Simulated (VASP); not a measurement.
Calculation: PBEsol GGA, VASP's PBE PAW potentials (set 64) (plane waves; VASP). The cells were relaxed at this level, except that of MgO, which was kept as given in the Materials Project.

**Question.** Which of these has an unstable (imaginary) mode at Γ?
A. Li2HfN2, P-3m1 (164)
B. MgO, P6_3mc (186)
C. MgZn2O3, P-3m1 (164)
D. GeS, Cmcm (63)

**Answer.** D, GeS, Cmcm (63). Its optical Γ-point modes are 134i, 126i, 36i, 32, 103, 188, 189, 256, 281 cm⁻¹.
